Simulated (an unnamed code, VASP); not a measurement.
Ta2C in VASP and in the unnamed code

```
CELL_PARAMETERS angstrom
3.04250 0.00000 0.00000
-1.52125 2.63488 0.00000
0.00000 0.00000 4.84542
ATOMIC_POSITIONS crystal
Ta 0.66667 0.33333 0.74799
Ta 0.33333 0.66667 0.25201
C 0.00000 0.00000 0.00000
```

Change from the starting cell: volume scaled by 0.94.

Alike in both runs: task single point; functional PBEsol; k mesh 10 × 10 × 6; occupations fermi-dirac, width 0.05 eV; no spin polarisation.

|  | VASP | unnamed code |
| --- | --- | --- |
| version | VASP 6.6.1 | unnamed code |
| potentials or method | VASP PAW PBE potentials, release 64 (Ta_pv, C) | unnamed-code PAW |
| plane-wave cutoff (eV) | 520 | 420 |
| valence electrons in the cell | 26 | 30 |

|  | VASP | unnamed code | unnamed code less VASP |
| --- | --- | --- | --- |
| gap on the k mesh at the Fermi level (eV) | none | none | - |
| pressure (GPa) | 17.2 | 16.4 | -0.70 |
| largest component of the traceless stress (GPa) | 0.15 | 0.13 | -0.024 |
| rms of the force components (eV/Å) | 0.308 | 0.282 | -0.0263 |

Atom by atom the forces differ by 0.026 eV/Å (rms over components). A gap of «none» marks a metal or a gap that the smearing closes. The two sets of potentials don't hold the same shells in valence.

Caveats: the PAW data sets were made with another functional, which shifts forces and pressure a little (VASP); the PAW data sets come from PBE, with cores solved anew for the run's functional, which leaves a small shift of forces and pressure (unnamed code). Spin-orbit coupling is left out, which matters for the levels of Ta.

Run times:

|  | VASP | unnamed code |
| --- | --- | --- |
| wall time | not given | 5.7 s |
| run on | 1 core | 1 thread |
| processor | Intel Xeon 6975P-C (Granite Rapids) | Intel Xeon at 2.3 GHz |
| launch command | `mpirun -np 1 vasp_std > vasp.out` | `dft run input.yaml --threads 1 --pin off --max-ram 3584MiB --backend cpu --events-out ev --progress --plain --runs-dir out` |

Each run was timed once on a host shared with other jobs, which can slow it. A time includes anything else that the run computed. The unnamed code was a development build. These times show the scale of the cost.
